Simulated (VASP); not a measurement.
# TiAu (P1) in VASP: density of states with LDA

Aim: the density of states of TiAu with LDA.

All numbers are computed with VASP 6.6.1; they aren't measurements. Logs are shortened: lines on timing, memory, paths and dates and some standing lists are left out, and cuts for length are marked.

### Step 1. The crystal as given

The typed cell holds 2 atoms: a = 3.356 Å, b = 3.242 Å, c = 3.264 Å, α = 89.35°, β = 90.07°, γ = 91.45°.

The cell was built by a generator and needn't be a form met in nature.

### Step 2. Density of states, LDA

The input, POSCAR:

```
TiAu
1.0
    3.3554260000     -0.0416510000     -0.0019170000
   -0.0416510000      3.2421490000      0.0183680000
   -0.0019170000      0.0183680000      3.2643510000
Au Ti
1 1
Direct
    0.9639350000      0.0329230000      0.9538700000
    0.5704440000      0.4411270000      0.4209860000
```

The input, INCAR.step1:

```
PREC = Accurate ; ENCUT = 520
EDIFF = 1E-7 ; ISMEAR = -1
SIGMA = 0.1 ; LREAL = False
LASPH = True ; NELM = 100
ALGO = Normal ; ISIF = 2
LWAVE = False ; LCHARG = True
LMAXMIX = 4 ; GGA = CA
NBANDS = 18
```

The input, KPOINTS.step1:

```
Automatic mesh
0
Gamma
  5 6 6
  0.5 0 0.5
```

The input, INCAR.step2:

```
PREC = Accurate ; ENCUT = 520
EDIFF = 1E-7 ; ISMEAR = -5
SIGMA = 0.1 ; LREAL = False
LASPH = True ; NELM = 100
ALGO = Normal ; ISIF = 2
LWAVE = False ; LCHARG = False
LMAXMIX = 4 ; GGA = CA
LORBIT = 11 ; NEDOS = 1001
ICHARG = 11
```

The input, KPOINTS.step2:

```
Automatic mesh
0
Gamma
  8 9 9
```

Potentials or basis: VASP PAW LDA potentials, release 64 (Au, Ti_sv).

The run is started by

```sh
cat potpaw_LDA.64/Au/POTCAR potpaw_LDA.64/Ti_sv/POTCAR > POTCAR
cp INCAR.step1 INCAR
cp KPOINTS.step1 KPOINTS
mpirun -np 1 vasp_std > vasp.out
cp INCAR.step2 INCAR
cp KPOINTS.step2 KPOINTS
mpirun -np 1 vasp_std > vasp.out
```

OUTCAR:

```text
PREC = Accurate
   ENCUT = 520
   EDIFF = 1E-7
   ISMEAR = -5
   LREAL = False
   LASPH = True
   NELM = 100
   ISIF = 2
   GGA = CA
   LORBIT = 11
   ICHARG = 11

 ion  position               nearest neighbor table
   1  0.964  0.033  0.954-   2 2.44   2 2.56   2 2.75   2 2.85   2 2.90   2 2.96   2 3.21
   2  0.570  0.441  0.421-   1 2.44   1 2.56   1 2.75   1 2.85   1 2.90   1 2.96   1 3.21

  LATTYP: Found a triclinic cell.
 ALAT       =     3.2644032394
 B/A-ratio  =     1.4014854008
 C/A-ratio  =     3.0333357553
 COS(alpha) =     0.0005314722
 COS(beta)  =     0.6671558703
 COS(gamma) =     0.7055210451

  Lattice vectors:

 A1 = (   0.0019170000,  -0.0183680000,  -3.2643510000)
 A2 = (  -0.0397340000,   3.2237810000,  -3.2459830000)
 A3 = (   3.4425620000,  -6.5626850000,  -6.5673550000)

Analysis of symmetry for initial positions (statically):
=====================================================================
 Subroutine PRICEL returns:
 Original cell was already a primitive cell.

 Routine SETGRP: Setting up the symmetry group for a
 triclinic supercell.

 Subroutine GETGRP returns: Found  1 space group operations
 (whereof  1 operations were pure point group operations)
 out of a pool of  2 trial point group operations.

The static configuration has the point symmetry C_1 .

Analysis of symmetry for dynamics (positions and initial velocities):
=====================================================================
 Subroutine PRICEL returns:
 Original cell was already a primitive cell.

 Routine SETGRP: Setting up the symmetry group for a
 triclinic supercell.

 Subroutine GETGRP returns: Found  1 space group operations
 (whereof  1 operations were pure point group operations)
 out of a pool of  2 trial point group operations.

The dynamic configuration has the point symmetry C_1 .

 Subroutine INISYM returns: Found  1 space group operations
 (whereof  1 operations are pure point group operations),
 and found     1 'primitive' translations

----------------------------------------------------------------------------------------

                                     Primitive cell

  volume of cell :      35.5054

  direct lattice vectors                    reciprocal lattice vectors
     3.355426000 -0.041651000 -0.001917000     0.298072361  0.003828384  0.000153502
    -0.041651000  3.242149000  0.018368000     0.003828384  0.308496401 -0.001733613
    -0.001917000  0.018368000  3.264351000     0.000153502 -0.001733613  0.306349451

  length of vectors
     3.355685045  3.242468555  3.264403239     0.298096985  0.308525026  0.306354395

  position of ions in fractional coordinates (direct lattice)
     0.963935000  0.032923000  0.953870000
     0.570444000  0.441127000  0.420986000

  ion indices of the primitive-cell ions
   primitive index   ion index
                 1           1
                 2           2

----------------------------------------------------------------------------------------

 KPOINTS: Automatic mesh

Automatic generation of k-mesh.
 Grid dimensions read from file:
 generate k-points for:    8    9    9

 Generating k-lattice:

  Cartesian coordinates                     Fractional coordinates (reciprocal lattice)
     0.037259045  0.000478548  0.000019188     0.125000000  0.000000000  0.000000000
     0.000425376  0.034277378 -0.000192624     0.000000000  0.111111111  0.000000000
     0.000017056 -0.000192624  0.034038828     0.000000000  0.000000000  0.111111111

  Length of vectors
     0.037262123  0.034280558  0.034039377

  Shift w.r.t. Gamma in fractional coordinates (k-lattice)
     0.000000000  0.000000000  0.000000000

 TETIRR: Found   1942 inequivalent tetrahedra from     3888

 Subroutine IBZKPT returns following result:
 ===========================================

 Found    325 irreducible k-points:

 Following reciprocal coordinates:
            Coordinates               Weight
  0.000000  0.000000  0.000000      1.000000
  0.125000  0.000000  0.000000      2.000000
  0.250000  0.000000  0.000000      2.000000
  0.375000  0.000000  0.000000      2.000000
  0.500000  0.000000  0.000000      1.000000
 -0.000000  0.111111 -0.000000      2.000000
[... 16 lines left out ...]
  0.125000  0.333333 -0.000000      2.000000
  0.250000  0.333333 -0.000000      2.000000
 [... further k-points ...]
   k-points           NKPTS =    325   k-points in BZ     NKDIM =    325   number of bands    NBANDS=     15
   number of dos      NEDOS =   1001   number of ions     NIONS =      2
   total plane-waves  NPLWV =  16128
   dimension x,y,z NGX =    28 NGY =   24 NGZ =   24
   dimension x,y,z NGXF=    56 NGYF=   48 NGZF=   48
   ions per type =               1   1
   NGX,Y,Z   is equivalent  to a cutoff of  13.87, 12.31, 12.22 a.u.
   NGXF,Y,Z  is equivalent  to a cutoff of  27.74, 24.61, 24.44 a.u.
 SYSTEM =  unknown system
   PREC   = accura    normal or accurate (medium, high low for compatibility)
   ISTART =      0    job   : 0-new  1-cont  2-samecut
   ICHARG =     11    charge: 1-file 2-atom 10-const
   ISPIN  =      1    spin polarized calculation?
   LNONCOLLINEAR =      F non collinear calculations
   LSORBIT =      F    spin-orbit coupling
   LASPH  =      T    aspherical Exc in radial PAW
   ENCUT  =  520.0 eV  38.22 Ry    6.18 a.u.   6.24  6.03  6.07*2*pi/ulx,y,z
   NELM   =    100;   NELMIN=  2; NELMDL=  0     # of ELM steps
   EDIFF  = 0.1E-06   stopping-criterion for ELM
   LREAL  =      F    real-space projection
   EDIFFG = 0.1E-05   stopping-criterion for IOM
   NSW    =      0    number of steps for IOM
   IBRION =     -1    ionic relax: 0-MD 1-quasi-New 2-CG
   NFREE  =      0    steps in history (QN), initial steepest desc. (CG)
   ISIF   =      2    stress and relaxation
   ISYM   =      2    0-nonsym 1-usesym 2-fastsym
   POTIM  = 0.5000    time-step for ionic-motion
   TEBEG  =    0.0;   TEEND  =   0.0 temperature during run
   PSTRESS=    0.0 pullay stress
   NELECT =      23.0000    total number of electrons
   NUPDOWN=      -1.0000    fix difference up-down
   EMIN   =  10.00;   EMAX   =-10.00  energy-range for DOS
   EFERMI =   0.00;   METHOD = LEGACY
   ISMEAR =    -5;   SIGMA  =   0.10  broadening in eV -4-tet -1-fermi 0-gaus
   EFERMI_NEDOS =   21; number of points for ismear=-14 and -15
   IALGO  =     38    algorithm
   IMIX   =      4    mixing-type and parameters
     AMIX     =   0.40;   BMIX     =  1.00
     AMIX_MAG =   1.60;   BMIX_MAG =  1.00
  volume/ion in A,a.u.               =      17.75       119.80
  Fermi-wavevector in a.u.,A,eV,Ry     =   1.416509  2.676814 27.300061  2.006498
  Thomas-Fermi vector in A             =   2.537836
   LORBIT       =     11    0 simple, 1 ext, 2 COOP (PROOUT), +10 PAW based schemes
   GGA     = CA    functional components
   LHFCALC =     F    Hartree Fock is set to
   AEXX    =    0.0000 exact exchange contribution
   IVDW    =     0    specifies the selected vdW correction
   LEPSILON=     F    determine dielectric tensor
   LRPA    =     F    only Hartree local field effects (RPA)
 non-spin polarized calculation
 Fermi weights with tetrahedron method with Bloechl corrections
  energy-cutoff  :      520.00
  volume of cell :       35.51
 maximum number of plane-waves:       973
 NGX is ok and might be reduce to    28

 number of electron      23.0000005 magnetization

 Free energy of the ion-electron system (eV)
  ---------------------------------------------------
  ext. energy  EPLUGINS =         0.00000000
  ---------------------------------------------------
  free energy    TOTEN  =       -13.30276609 eV

  energy without entropy =      -13.30276609  energy(sigma->0) =      -13.30276609

 E-fermi :   8.7258     XC(G=0): -12.1674

 val. band max:        8.7463666631   @ k =   0.0000   0.4444   0.4444
 cond. band min:       8.6887099920   @ k =   0.1250  -0.4444   0.1111
 fundamental gap:     -0.0576566711
 Fermi energy:         8.7257891125

 k-point     1 :       0.0000    0.0000    0.0000
  band No.  band energies     occupation
      1     -47.9598      2.00000
      2     -24.5987      2.00000
      3     -24.5467      2.00000
      4     -24.4800      2.00000
      5       0.2922      2.00000
      6       2.3121      2.00000
      7       2.5544      2.00000
      8       3.8978      2.00000
      9       4.2567      2.00000
     10       4.3295      2.00000
     11       8.5046      2.00000
     12       8.8942     -0.06201
     13      10.3564      0.00000
     14      10.3900      0.00000
     15      10.8116      0.00000

 k-point     2 :       0.1250    0.0000    0.0000
  band No.  band energies     occupation
      1     -47.9587      2.00000
      2     -24.6023      2.00000
      3     -24.5520      2.00000
      4     -24.4840      2.00000
      5       0.5365      2.00000
      6       2.3618      2.00000
      7       2.6820      2.00000
      8       3.8775      2.00000
      9       4.1962      2.00000
     10       4.3092      2.00000
     11       8.4787      2.00000
     12       8.8089      0.22561
     13      10.1802      0.00000
     14      10.2836      0.00000
     15      10.7151      0.00000
[... 365 lines left out ...]
      3     -24.5680      2.00000
      4     -24.5172      2.00000
      5       1.9865      2.00000
      6       2.7330      2.00000
      7       3.4333      2.00000
      8       3.6184      2.00000
      9       4.0095      2.00000
     10       4.1652      2.00000
     11       8.0705      2.00000
     12       8.7251      0.61334
     13       9.5304      0.00000
     14       9.7061      0.00000
     15      10.6440      0.00000

 k-point    24 :       0.2500    0.3333   -0.0000
  band No.  band energies     occupation
      1     -47.9472      2.00000
      2     -24.6435      2.00000
      3     -24.5655      2.00000
      4     -24.5408      2.00000
      5       2.2100      2.00000
      6       2.7777      2.00000
      7       3.4689      2.00000
      8       3.6397      2.00000
      9       3.9977      2.00000
     10       4.3449      2.00000
     11       8.3708      2.00000
     12       8.8172     -0.00001
     13       9.5792      0.00000
     14       9.7693      0.00000
     15      10.7598      0.00000

 [... further k-points ...]

------------------------ aborting loop because EDIFF is reached ----------------------------------------

  FORCE on cell =-STRESS in cart. coord.  units (eV):
  Direction    XX          YY          ZZ          XY          YZ          ZX
  --------------------------------------------------------------------------------------
  -------------------------------------------------------------------------------------
  Total       -1.6563903     -1.2647802     -0.7282027     -1.1807056      0.3850472     -0.5891974
  in kB      -74.7444556    -57.0730881    -32.8600787    -53.2792298     17.3752198    -26.5874776
  external PRESSURE =     -54.8925408 kB  Pullay stress =       0.0000000 kB

 VOLUME and BASIS-vectors are now :
 -----------------------------------------------------------------------------
  energy-cutoff  :      520.00
  volume of cell :       35.51
      direct lattice vectors                 reciprocal lattice vectors
     3.355426000 -0.041651000 -0.001917000     0.298072361  0.003828384  0.000153502
    -0.041651000  3.242149000  0.018368000     0.003828384  0.308496401 -0.001733613
    -0.001917000  0.018368000  3.264351000     0.000153502 -0.001733613  0.306349451

 POSITION                                       TOTAL-FORCE (eV/Angst)
 -----------------------------------------------------------------------------------
      3.23121      0.08411      3.11252         0.981190     -0.882247     -0.485495
      1.89490      1.41417      1.38126        -0.981190      0.882247      0.485495
 -----------------------------------------------------------------------------------
    total drift:                                0.007522     -0.005516     -0.000812

  FREE ENERGIE OF THE ION-ELECTRON SYSTEM (eV)
  ---------------------------------------------------
  free  energy   TOTEN  =       -13.3027660906 eV

  energy  without entropy=      -13.3027660906  energy(sigma->0) =      -13.30276609

 total charge

# of ion       s       p       d       tot
------------------------------------------
    1        0.774   0.474   8.587   9.834
    2        2.201   6.123   1.866  10.190
--------------------------------------------------
tot          2.975   6.597  10.453  20.024
```

Wall time 80 s (1 thread of Intel Xeon Platinum 8488C (Sapphire Rapids), shared host); peak memory 0.3 GiB.

What came out:

- Valence electrons inside the program's atomic spheres: Au 9.83; Ti 10.19

Levels at points of the mesh, in eV from the Fermi level:
```csv
k point,band 8,band 9,band 10,band 11,band 12,band 13,band 14,band 15
"(0.00, 0.00, 0.00)",-4.83,-4.47,-4.40,-0.22,0.17,1.63,1.66,2.09
"(0.50, 0.00, 0.00)",-4.92,-4.47,-3.84,-2.87,-0.25,0.53,0.76,1.81
```

States per cell in windows of 1 eV (zero at the Fermi level; states under -8 eV left out):
| from (eV) | total | Au1_d | Ti2_d | Au1_s | Au1_p | Ti2_p | Ti2_s |
| --- | --- | --- | --- | --- | --- | --- | --- |
| -8.0 | 0.22 | 0.01 | 0.00 | 0.07 | 0.00 | 0.00 | 0.02 |
| -7.0 | 1.68 | 0.84 | 0.07 | 0.22 | 0.01 | 0.03 | 0.05 |
| -6.0 | 5.68 | 4.36 | 0.26 | 0.10 | 0.04 | 0.07 | 0.05 |
| -5.0 | 3.14 | 2.52 | 0.12 | 0.08 | 0.04 | 0.03 | 0.01 |
| -4.0 | 1.04 | 0.56 | 0.07 | 0.13 | 0.04 | 0.02 | 0.02 |
| -3.0 | 0.51 | 0.15 | 0.09 | 0.10 | 0.03 | 0.01 | 0.01 |
| -2.0 | 0.96 | 0.12 | 0.30 | 0.03 | 0.13 | 0.03 | 0.03 |
| -1.0 | 2.06 | 0.20 | 1.03 | 0.03 | 0.19 | 0.05 | 0.02 |
| 0.0 | 2.55 | 0.20 | 1.73 | 0.01 | 0.09 | 0.03 | 0.00 |
| 1.0 | 3.81 | 0.29 | 3.02 | 0.01 | 0.07 | 0.02 | 0.01 |
| 2.0 | 0.54 | 0.05 | 0.35 | 0.02 | 0.02 | 0.01 | 0.01 |
| 3.0 | 0.12 | 0.01 | 0.05 | 0.02 | 0.01 | 0.00 | 0.00 |
| 4.0 | 0.00 | 0.00 | 0.00 | 0.00 | 0.00 | 0.00 | 0.00 |
| 5.0 | 0.00 | 0.00 | 0.00 | 0.00 | 0.00 | 0.00 | 0.00 |

Caveat: the k mesh is coarse (spacing up to 0.37 Å⁻¹), so the values aren't converged; tetrahedron occupations give inexact forces and stress in metals. Spin-orbit coupling is left out, which matters for the levels of Au.
